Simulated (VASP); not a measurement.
Data:

```xyz
2
Lattice="0.0000 3.2021 3.2021 3.2021 0.0000 3.2021 3.2021 3.2021 0.0000" Properties=species:S:1:pos:R:3 pbc="T T T"
La     0.0000     3.2021     3.2021
Al     3.2021     3.2021     3.2021
```

These are PBE GGA, VASP's PBE PAW potentials (set 64) (plane waves; VASP) values and carry that method's errors. Run with 400 eV cut-off, 11×11×11 Γ-centred mesh, tetrahedra with Blöchl corrections, potentials La Al.

Tabulate the total density of states (states/eV per cell) against energy (eV; zero at the valence-band maximum or, without a gap, the Fermi level).

```
E (eV) | DOS (states/eV)
    -9.97 |  0.00
    -9.79 |  0.00
    -9.61 |  0.00
    -9.43 |  0.00
    -9.34 |  0.00
    -9.15 |  0.00
    -8.97 |  0.00
    -8.79 |  0.00
    -8.61 |  0.00
    -8.43 |  0.00
    -8.25 |  0.00
    -8.07 |  0.00
    -7.98 |  0.00
    -7.79 |  0.00
    -7.61 |  0.00
    -7.43 |  0.00
    -7.25 |  0.00
    -7.07 |  0.00
    -6.89 |  0.00
    -6.71 |  0.00
    -6.62 |  0.00
    -6.44 |  0.00
    -6.25 |  0.00
    -6.07 |  0.00
    -5.89 |  0.00
    -5.71 |  0.00
    -5.53 |  0.06
    -5.35 |  0.16
    -5.26 |  0.20
    -5.08 | # 0.27
    -4.90 | # 0.35
    -4.71 | # 0.47
    -4.53 | ## 0.64
    -4.35 | #### 1.66
    -4.17 | #### 1.86
    -3.99 | ###### 2.70
    -3.90 | ###### 2.57
    -3.72 | ### 1.24
    -3.54 | # 0.40
    -3.36 |  0.00
    -3.17 |  0.00
    -2.99 |  0.00
    -2.81 |  0.00
    -2.63 |  0.00
    -2.54 |  0.00
    -2.36 |  0.00
    -2.18 |  0.00
    -2.00 | # 0.22
    -1.82 | # 0.43
    -1.64 | ## 0.72
    -1.45 | ### 1.09
    -1.27 | #### 1.58
    -1.18 | #### 1.48
    -1.00 | #### 1.61
    -0.82 | #### 1.66
    -0.64 | ### 1.18
    -0.46 | ## 0.87
    -0.28 | ######################### 10.4
    -0.10 | ########## 4.06
     0.09 | ########## 4.27
     0.18 | ####### 3.00
     0.36 | ##### 1.94
     0.54 | #### 1.48
     0.72 | ### 1.11
     0.90 | ## 0.77
     1.08 | ## 0.85
```
The table stops at 1.08 eV because the run held only 11 bands, too few for the empty states higher up; the density of states doesn't end there.

Within 2 eV below the Fermi level the largest weight inside VASP's projection spheres is La d, then Al p.

The structure was generated: LaAl was put into the rock salt type (Fm-3m), which need not be its known phase. It was relaxed first, which changed the volume by -26 %.
